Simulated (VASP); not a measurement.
Calculation: PBE GGA with D3 dispersion (Becke-Johnson damping), VASP's PBE PAW potentials (set 64) (plane waves; VASP).

VASP ran on this input.

### KPOINTS
```
Regular mesh
0
Gamma
  7 7 1
0 0 0
```

**POSCAR**
```
MoSe2 monolayer
1
    3.2852342800     0.0000000000     0.0000000000
   -1.6426171400     2.8450967635    -0.0000000000
    0.0000000000     0.0000000000    19.3920800014
Mo Se
1 2
Direct
  0.6666670000   0.3333330000   0.5000000000
  0.3333330000   0.6666670000   0.5864628476
  0.3333330000   0.6666670000   0.4135371524
```

**INCAR**
```
IVDW  =  12
LMAXMIX  =  4   ! l cut-off of mixed one-centre charges
LREAL  =  .False.   ! projection in real space or not
SIGMA  =  0.05   ! width (eV)
ENCUT  =  400   ! plane-wave cut-off (eV)
ISMEAR  =  0
IBRION  =  2   ! conjugate gradients
GGA  =  PE
NELM  =  100   ! most electronic steps
LASPH  =  .True.
ISIF  =  4   ! ions and shape, fixed volume
LWAVE  =  .False.
NSW  =  60   ! most ionic steps
EDIFFG  =  -0.02   ! ionic stop
EDIFF  =  1E-6
LCHARG  =  .False.
PREC  =  Accurate
SYSTEM  =  MoSe2 monolayer
ALGO  =  Normal
```

POTCAR, in this order: Mo_sv Se (PBE.64 set). Program: vasp_std.

Output of the run:

File OSZICAR:
```
       N       E                     dE             d eps       ncg     rms          rms(c)
DAV:   1     0.126625821387E+03    0.12663E+03   -0.12246E+04   384   0.984E+02
DAV:   2    -0.128487417215E+02   -0.13947E+03   -0.13779E+03   369   0.222E+02
DAV:   3    -0.209027716867E+02   -0.80540E+01   -0.80274E+01   390   0.514E+01
DAV:   4    -0.209877883836E+02   -0.85017E-01   -0.84694E-01   360   0.547E+00
DAV:   5    -0.209893237811E+02   -0.15354E-02   -0.15332E-02   349   0.666E-01    0.177E+01
DAV:   6    -0.203773653897E+02    0.61196E+00   -0.89613E+00   297   0.188E+01    0.526E+00
DAV:   7    -0.202099041577E+02    0.16746E+00   -0.60881E+00   288   0.138E+01    0.497E+00
DAV:   8    -0.199803048524E+02    0.22960E+00   -0.11556E+00   280   0.662E+00    0.103E+00
DAV:   9    -0.199790435458E+02    0.12613E-02   -0.61934E-02   336   0.152E+00    0.711E-01
DAV:  10    -0.199760041937E+02    0.30394E-02   -0.12465E-02   311   0.756E-01    0.171E-01
DAV:  11    -0.199754973225E+02    0.50687E-03   -0.72287E-04   360   0.173E-01    0.643E-02
DAV:  12    -0.199753205868E+02    0.17674E-03   -0.26154E-04   349   0.659E-02    0.350E-02
DAV:  13    -0.199753644328E+02   -0.43846E-04   -0.27067E-04   327   0.768E-02    0.196E-02
DAV:  14    -0.199756027971E+02   -0.23836E-03   -0.64992E-05   342   0.491E-02    0.181E-02
DAV:  15    -0.199756631019E+02   -0.60305E-04   -0.10100E-05   321   0.172E-02    0.105E-02
DAV:  16    -0.199757198341E+02   -0.56732E-04   -0.85226E-06   281   0.119E-02    0.363E-03
DAV:  17    -0.199757372188E+02   -0.17385E-04   -0.28779E-06   265   0.492E-03    0.207E-03
DAV:  18    -0.199757479492E+02   -0.10730E-04   -0.41116E-07   231   0.216E-03    0.208E-03
DAV:  19    -0.199757684247E+02   -0.20476E-04   -0.16823E-06   256   0.470E-03    0.144E-03
DAV:  20    -0.199757749614E+02   -0.65367E-05   -0.42885E-07   241   0.179E-03    0.864E-04
DAV:  21    -0.199757764870E+02   -0.15256E-05   -0.71294E-08   189   0.104E-03    0.121E-04
DAV:  22    -0.199757769779E+02   -0.49092E-06   -0.25216E-08   153   0.443E-04
   1 F= -.21017062E+02 E0= -.21017062E+02  d E =-.210171E+02
```

**OUTCAR**
```
------------------------ aborting loop because EDIFF is reached ----------------------------------------
 Edisp (eV)   -1.04128
  FORCE on cell =-STRESS in cart. coord.  units (eV):
  Direction    XX          YY          ZZ          XY          YZ          ZX
  --------------------------------------------------------------------------------------
  Total      -0.15193    -0.15193    -0.15056     0.00000    -0.00000    -0.00000
  in kB      -1.34300    -1.34300    -1.33083     0.00000    -0.00000    -0.00000
  external pressure =       -1.34 kB  Pullay stress =        0.00 kB
  volume of cell :      181.25
      direct lattice vectors                 reciprocal lattice vectors
     3.285234280  0.000000000  0.000000000     0.304392294  0.175740947  0.000000000
    -1.642617140  2.845096763  0.000000000     0.000000000  0.351481894  0.000000000
     0.000000000  0.000000000 19.392080001     0.000000000  0.000000000  0.051567444
 POSITION                                       TOTAL-FORCE (eV/Angst)
 -----------------------------------------------------------------------------------
      1.64262      0.94836      9.69604         0.000000      0.000000      0.000000
     -0.00000      1.89673     11.37273        -0.000000      0.000000     -0.005836
     -0.00000      1.89673      8.01935        -0.000000     -0.000000      0.005836
 -----------------------------------------------------------------------------------
    total drift:                               -0.002022      0.001162      0.000000
  FREE ENERGIE OF THE ION-ELECTRON SYSTEM (eV)
  ---------------------------------------------------
  free  energy   TOTEN  =       -21.0170617158 eV

  energy  without entropy=      -21.0170617158  energy(sigma->0) =      -21.01706172

 reached required accuracy - stopping structural energy minimisation
```
(Selected blocks of OUTCAR.)

The cell holds a wide vacuum, so values per volume refer to the whole cell.

The cell is a sheet with vacuum, built from a generated structure.
